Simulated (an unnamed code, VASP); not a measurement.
# Cross-check of InAsCl2 (honeycomb InAs sheet capped with Cl on both sides) between VASP and the unnamed code, part 2 of 2

One calculation is typed for both programs; each brings its own data sets. How far apart do they land? Of the first pair: The structure shown is the start of the unnamed-code relaxation below; VASP solves that cell, so the two are compared at the walk's first step.

VASP 6.6.1 and the unnamed code.

So far: The starting structure; the unnamed code: relaxation, PBE; VASP: single point, PBE, start cell, pair 1.

### 3. VASP: single point, PBE, start cell, pair 1 (continued)

Level of this step: PBE; plane waves and PAW (In_d, As, Cl) (VASP).

Numbers of over 12 decimals in the logs are rounded to 6 here.

OUTCAR, selected parts (step 3):

```text
ion  position               nearest neighbor table
   1  0.333  0.667  0.513-   3 2.44   2 2.73   2 2.73   2 2.73
   2  0.667  0.333  0.480-   4 2.21   1 2.73   1 2.73   1 2.73
   3  0.333  0.667  0.647-   1 2.44
   4  0.667  0.333  0.359-   2 2.21

  LATTYP: Found a hexagonal cell.
 ALAT       =     4.6195590000
 C/A-ratio  =     3.9505935523

 Subroutine GETGRP returns: Found  6 space group operations
 (whereof  6 operations were pure point group operations)

The static configuration has the point symmetry C_3v.

 Found      4 irreducible k-points:

   k-points           NKPTS =      4   k-points in BZ     NKDIM =      4   number of bands    NBANDS=     22

   dimension x,y,z NGX =    30 NGY =   30 NGZ =  120
   dimension x,y,z NGXF=    60 NGYF=   60 NGZF=  240

   ENCUT  =  400.0 eV  29.40 Ry    5.42 a.u.   7.53  7.53 29.76*2*pi/ulx,y,z

   NELECT =      32.0000    total number of electrons

 k-points in reciprocal lattice and weights: Automatic mesh
   0.00000000  0.00000000  0.00000000       0.062
   0.25000000  0.00000000  0.00000000       0.375
   0.50000000  0.00000000  0.00000000       0.188
   0.25000000  0.25000000  0.00000000       0.375

 average (electrostatic) potential at core
       1-104.6327       2 -58.6344       3 -97.6447       4 -99.2165

 E-fermi :  -3.9227

 k-point     1 :       0.0000    0.0000    0.0000
  band No.  band energies     occupation
    ...
     13      -4.7905      2.00000
     14      -4.7905      2.00000
     15      -4.0115      1.71068
     16      -4.0115      1.71066
     17      -3.8799      0.59676
     18      -1.6434      0.00000
     19       0.4874      0.00000
     20       0.4874      0.00000
     21       1.7294      0.00000
     22       2.1206      0.00000

 k-point     2 :       0.2500    0.0000    0.0000
  band No.  band energies     occupation
    ...
     12      -6.5032      2.00000
     13      -5.2963      2.00000
     14      -4.9815      2.00000
     15      -4.8204      2.00000
     16      -4.2491      1.99708
     17      -2.1607      0.00000
     18      -1.3465      0.00000
     19       0.5997      0.00000
     20       1.7789      0.00000
     21       1.7949      0.00000
    ...

 k-point     3 :       0.5000    0.0000    0.0000
  band No.  band energies     occupation
    ...
     12      -6.7038      2.00000
     13      -5.4390      2.00000
     14      -5.1676      2.00000
     15      -5.0531      2.00000
     16      -4.3848      1.99981
     17      -2.0820      0.00000
     18      -1.0011      0.00000
     19       0.9797      0.00000
     20       2.8415      0.00000
     21       3.2580      0.00000
    ...

  Total       -0.3189822     -0.3189822     -1.6363477     -0.0000000      0.0000000      0.0000000
  in kB       -1.5152440     -1.5152437     -7.7730539     -0.0000002      0.0000000      0.0000000
  external PRESSURE =      -3.6011805 kB  Pullay stress =       0.0000000 kB

  energy-cutoff  :      400.00
  volume of cell :      337.28
      direct lattice vectors                 reciprocal lattice vectors
     4.619559000  0.000000000  0.000000000     0.216470880  0.124979508  0.000000000
    -2.309779000  4.000655000  0.000000000     0.000000000  0.249959069  0.000000000
     0.000000000  0.000000000 18.250000000     0.000000000  0.000000000  0.054794521

 POSITION                                       TOTAL-FORCE (eV/Angst)
 -----------------------------------------------------------------------------------
      0.00000      2.66710      9.36750        -0.000000      0.000000      1.052277
      2.30978      1.33355      8.76750        -0.000000      0.000000     -0.212880
      0.00000      2.66710     11.80750        -0.000000      0.000000     -0.771980
      2.30978      1.33355      6.55750         0.000000     -0.000000     -0.067417
 -----------------------------------------------------------------------------------
    total drift:                                0.001332      0.000097     -0.001351

  FREE ENERGIE OF THE ION-ELECTRON SYSTEM (eV)
  ---------------------------------------------------
  free  energy   TOTEN  =       -12.9407599378 eV

  energy  without entropy=      -12.9313527043  energy(sigma->0) =      -12.93605632

 total charge
# of ion       s       p       d       tot
------------------------------------------
    1        0.841   0.608   9.892  11.341
    2        1.253   1.404   0.045   2.701
    3        1.606   3.462   0.000   5.069
    4        1.609   3.467   0.000   5.076
--------------------------------------------------
tot          5.309   8.941   9.937  24.187

[... 1 further part left out ...]
```

### 4. Comparison

Known differences besides the potentials themselves: the data sets hold 42 valence electrons in the unnamed code (on its PAW soft_1 files) and 32 in VASP; the cutoff is 420 eV in the unnamed code and 400 eV in VASP. Total energies have different zeros and are not compared.

Forces (eV/Å; atoms numbered as in POSCAR):

| atom | unnamed code x, y, z | VASP x, y, z |
| --- | --- | --- |
| In1 | 0.000, 0.000, 1.042 | 0.000, 0.000, 1.052 |
| As2 | 0.000, 0.000, -0.215 | 0.000, 0.000, -0.213 |
| Cl3 | 0.000, 0.000, -0.767 | 0.000, 0.000, -0.772 |
| Cl4 | 0.000, 0.000, -0.060 | 0.000, 0.000, -0.067 |

The forces differ by 4.1 meV/Å r.m.s., which is 1.1 % of the r.m.s. force of 0.382 eV/Å (both taken over all components). Where the cell holds vacuum, a pressure given here is an average over it and none of the material.

### 5. The unnamed code: relaxation, PBE

This run makes the geometry at which the two programs are then compared.

The structure compared here is the end of the unnamed-code relaxation.

This is the run of step 2 again, met here at its other cell.

### 6. VASP: single point, PBE, cell relaxed in part, pair 2

The same cell, functional, mesh and smearing now go to VASP, with its own data sets.

INCAR

```
SYSTEM = InAsCl2
PREC = Accurate
ENCUT = 500
EDIFF = 1E-06
NELM = 120
ISMEAR = -1
SIGMA = 0.05
LREAL = .FALSE.
ALGO = Normal
GGA = PE
NBANDS = 22
LORBIT = 11
LWAVE = .FALSE.
LCHARG = .FALSE.
ISIF = 2
LASPH = .TRUE.
GGA_COMPAT = .FALSE.
EFERMI = MIDGAP
```

POSCAR

```
InAsCl2
1.0
    4.5301568746     -0.0000002831      0.0000000000
   -2.2650781921      3.9232310780      0.0000000000
    0.0000000000      0.0000000000     18.2500000000
In As Cl
1 1 2
Direct
    0.3333333333      0.6666666667      0.5185764068
    0.6666666667      0.3333333333      0.4772152945
    0.3333333333      0.6666666667      0.6475121945
    0.6666666667      0.3333333333      0.3566961042
```

KPOINTS

```
Automatic mesh
0
Gamma
4 4 1
0 0 0
```

The projector-augmented-wave data sets are In_d, As and Cl (PBE family, release 64).

Started as:

```sh
mpirun -np 1 vasp_std
```

The program printed:

```text
[... set-up lines as in an earlier step ...]
 entering main loop
       N       E                     dE             d eps       ncg     rms          rms(c)
DAV:   1     0.269006800974E+03    0.26901E+03   -0.11810E+04   176   0.110E+03
DAV:   2     0.241205656763E+02   -0.24489E+03   -0.23488E+03   250   0.253E+02
DAV:   3    -0.121369161615E+02   -0.36257E+02   -0.35641E+02   206   0.110E+02
DAV:   4    -0.136398713575E+02   -0.15030E+01   -0.14998E+01   234   0.327E+01
[...]
DAV:  21    -0.130064309448E+02   -0.25208E-05   -0.12335E-07   142   0.285E-03    0.460E-04
DAV:  22    -0.130064333870E+02   -0.24422E-05   -0.21828E-07   136   0.213E-03    0.127E-03
DAV:  23    -0.130064335358E+02   -0.14880E-06   -0.49040E-08   160   0.147E-03
   1 F= -.13006434E+02 E0= -.13005627E+02  d E =-.161279E-02
```

OUTCAR, selected parts (step 6):

```text
  Total       -0.0809722     -0.0809722     -0.0386873     -0.0000000      0.0000000     -0.0000000
  in kB       -0.3999694     -0.3999694     -0.1910994     -0.0000000      0.0000000     -0.0000000
  external PRESSURE =      -0.3303461 kB  Pullay stress =       0.0000000 kB

 POSITION                                       TOTAL-FORCE (eV/Angst)
 -----------------------------------------------------------------------------------
      0.00000      2.61549      9.46402        -0.000000     -0.000000     -0.002534
      2.26508      1.30774      8.70918        -0.000000     -0.000000      0.027305
      0.00000      2.61549     11.81710         0.000000     -0.000000     -0.007769
      2.26508      1.30774      6.50970         0.000000      0.000000     -0.017002
 -----------------------------------------------------------------------------------
    total drift:                                0.000000     -0.000000      0.000848

  FREE ENERGIE OF THE ION-ELECTRON SYSTEM (eV)
  ---------------------------------------------------
  free  energy   TOTEN  =       -13.0064335358 eV

  energy  without entropy=      -13.0048207494  energy(sigma->0) =      -13.00562714

[... 1 part as in an earlier step ...]

[... 2 further parts left out ...]
[key lines of the parts left out:]
E-fermi :  -3.4613
```

### 7. Differences

What differs besides the data sets and the points named for the pairs above, as far as they apply: the data sets hold 42 valence electrons in the unnamed code (on its PAW soft_1 files) and 32 in VASP; the cutoff is 420 eV in the unnamed code and 500 eV in VASP; the unnamed code's pressure holds a Pulay correction, VASP's none. Total energies have different zeros and are not compared.

The two programs side by side:

| quantity | unnamed code | VASP | difference |
| --- | --- | --- | --- |
| pressure (GPa) | -0.01 | -0.03 | +0.02 |
| gap on the k mesh (eV) | 0.397 | 0.399 | -0.001 |

The largest component of a force difference here is 24 meV/Å. A gap on the mesh is an upper bound, since the band edges may lie between its points. Where the cell holds vacuum, a pressure given here is an average over it and none of the material.

### 8. Outcome

```yaml
r_m_s_force_difference_single_point_pbe_start_cell_pair_1: 1.1 % of the r.m.s. force
difference_in_gap_on_the_k_mesh_single_point_pbe_cell_relaxed_in_part_pair_2: -0.0014 eV
r_m_s_force_difference_single_point_pbe_cell_relaxed_in_part_pair_2: 8.8 meV/Å
```

The r.m.s. force difference is 8.8 meV/Å (single point, PBE, cell relaxed in part, pair 2), within the 12 meV/Å picked in this series as the mark of a large difference. The data sets hold unlike numbers of valence electrons (42 in the unnamed code and 32 in VASP), so part of the differences may come from the potentials. Such differences can come from data sets, numerical settings and the points named under the comparisons, not from the functional's error against experiment.

[Lines on the potential files, build, host, timing and source positions are cut from VASP's logs without a mark.]

[Logs are printed without paths, hosts, clocks, repeated set-up lines and the standing remarks that a program may print on its own settings, such as how far it seeks lower states.]

[Hosts, paths, dates, database ids (printed as entryN), source tags and the programs' standing remarks are cut or masked in the printed files.]

[VASP runs that did not converge can be left out without a line of their own.]
